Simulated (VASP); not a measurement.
```xyz
3
Lattice="2.2800 -3.9491 0.0000 2.2800 3.9491 0.0000 0.0000 0.0000 6.9800" Properties=species:S:1:pos:R:3 pbc="T T T"
Pb     0.0000     0.0000     0.0000
I      2.2800     1.3164     1.8706
I      2.2800    -1.3164     5.1094
```

All values below come from PBE GGA, VASP's PBE PAW potentials (set 64) (plane waves; VASP 6.6.1). Numerical set-up: 400 eV cut-off, 3×3×2 Monkhorst-Pack mesh, Gaussian smearing of 0.050 eV, potentials Pb_d I.

Q: Give the stress tensor in GPa (positive for a compressed cell).

A: 
```
1.43  0.00  0.00
0.00  1.43  0.00
0.00  0.00  1.31
```
The pressure is its mean diagonal, 1.39 GPa.

The compound is PbI2 in the 1T layered structure. The cell was not relaxed at this level. The k-mesh is coarse (spacing up to 0.53 per Å, 2π included), so the numbers may not be converged in it. The run is one of a series of settings (KPOINTS 3×3×2 Monkhorst-Pack mesh against the base run), some of them coarse on purpose.
